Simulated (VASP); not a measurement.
These are PBE GGA, VASP's PBE PAW potentials (set 64) (plane waves; VASP 6.6.1) values and carry that method's errors.

Input for VASP

**KPOINTS**
```
Automatic mesh
0
Gamma
15 15 15
0 0 0
```

INCAR:
```
LCHARG = .FALSE.
EDIFF = 1E-7
GGA = PE
NELM = 100   # most electronic steps
ALGO = Normal   # blocked Davidson
LASPH = .TRUE.
LREAL = .FALSE.   # projection in real space or not
SIGMA = 0.1
PREC = Accurate
SYSTEM = VN
LMAXMIX = 4   # l cut-off of mixed one-centre charges
ISMEAR = 1
ENCUT = 520
ISIF = 2
LWAVE = .FALSE.
```

POSCAR:
```
VN
1
    0.0000000000     2.1004474581     2.1004474581
    2.1004474581     0.0000000000     2.1004474581
    2.1004474581     2.1004474581     0.0000000000
V N
1 1
Direct
  0.0000000000   0.0000000000   0.0000000000
  0.5000000000   0.5000000000   0.5000000000
```

POTCAR, in this order: V_sv N (PBE.64 set). Program: vasp_std.

Q: Estimate the energy per atom (σ→0), pressure, band gap (on the k-mesh).

A: 
```json
{
  "energy per atom (σ→0)": "-9.623 eV/atom",
  "band gap (on the k-mesh)": "none (metal, semimetal or under 0.01 eV)",
  "pressure": "-16.21 GPa"
}
```

OSZICAR:
```
...
DAV:   9    -0.192484310104E+02    0.50710E-02   -0.29172E-02  3265   0.212E+00    0.458E-01
DAV:  10    -0.192460582562E+02    0.23728E-02   -0.50748E-03  4285   0.101E+00    0.329E-01
DAV:  11    -0.192456357379E+02    0.42252E-03   -0.40208E-03  3170   0.881E-01    0.179E-01
DAV:  12    -0.192455468997E+02    0.88838E-04   -0.20057E-04  3120   0.217E-01    0.880E-02
DAV:  13    -0.192455226634E+02    0.24236E-04   -0.10350E-04  3225   0.137E-01    0.648E-03
DAV:  14    -0.192455226909E+02   -0.27468E-07   -0.16326E-06  3185   0.131E-02    0.490E-03
DAV:  15    -0.192455226617E+02    0.29167E-07   -0.14230E-07  2115   0.427E-03
   1 F= -.19245523E+02 E0= -.19245076E+02  d E =-.134018E-02
```

The compound is VN in the rock salt structure, which distorts at low temperature. This cell is one point of a volume scan, at 1.06 of the reference volume. The run is not spin-polarised, so no magnetic state was tried. VASP warned that the highest band is occupied, so more bands are needed.
